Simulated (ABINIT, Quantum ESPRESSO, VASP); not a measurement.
**Code comparison for BaP₄Pd₂ (I4/mmm, 7 atoms in the cell)**

Self-consistent single point.

```yaml
crystal:
  lattice:
    - [-3.42191, 3.42191, 2.98690]
    - [3.42191, -3.42191, 2.98690]
    - [3.42191, 3.42191, -2.98690]
  atoms:
    - { symbol: Ba, position: [0.00000, 0.00000, 0.00000] }
    - { symbol: P, position: [0.27381, 0.50000, 0.77381] }
    - { symbol: P, position: [0.72619, 0.50000, 0.22619] }
    - { symbol: P, position: [0.50000, 0.72619, 0.22619] }
    - { symbol: P, position: [0.50000, 0.27381, 0.77381] }
    - { symbol: Pd, position: [0.75000, 0.25000, 0.50000] }
    - { symbol: Pd, position: [0.25000, 0.75000, 0.50000] }
```

All programs got the same cell, k-point mesh and kind of occupations (in ABINIT's words: tsmear = 0.136 eV; ngkpt = 6 6 6; nshiftk = 1; shiftk = 0 0 0); potentials, basis and cutoffs are each program's usual ones.

```
code                                                            model  pressure (GPa)  largest force (eV/Å)  cutoff
----------------  ---------------------------------------------------  --------------  --------------------  ------
ABINIT                             LDA (PW92), PAW (JTH v2.0 LDA PAW)           -4.53                 0.444   24 Ha
VASP                     LDA (PZ), VASP's LDA PAW potentials (set 64)           -4.59                 0.392  300 eV
Quantum ESPRESSO  LDA (PZ), GBRV 1.5 ultrasoft (LDA) pseudopotentials           -4.49                 0.406   40 Ry
```

The spread over the programs that give each value: pressure within 0.10 GPa; largest force within 0.052 eV/Å.

The starting cell comes from a database of computed structures (which also holds hypothetical and non-ambient phases and stackings), without a prior relaxation at this level. On ABINIT's run: Spin polarisation is off. In the base run, with a pressure of about -5 GPa the cell is away from its equilibrium volume at this level.

Q: Why do the programs differ, and what cannot be compared?

A: Differences of this kind can come from the potentials, where these differ, and from what each basis and cutoff leave unconverged. The valence holds different numbers of electrons (ABINIT 66, VASP 50, Quantum ESPRESSO 62). The zero of total energies and Fermi levels follows the potentials and each program's conventions, so they are not compared here. The same LDA comes in different parametrisations, which differ slightly. Quantum ESPRESSO's run has the cell turned in space, so its force vectors can't be compared component by component with the others; the sizes of the forces can.

VASP's run is marked for a possible Pulay error in its stress at this cutoff; no cutoff test was made.

Left out of this page: unnamed code, GPAW, CP2K, FLEUR and SIESTA (not drawn, or without a comparable value).
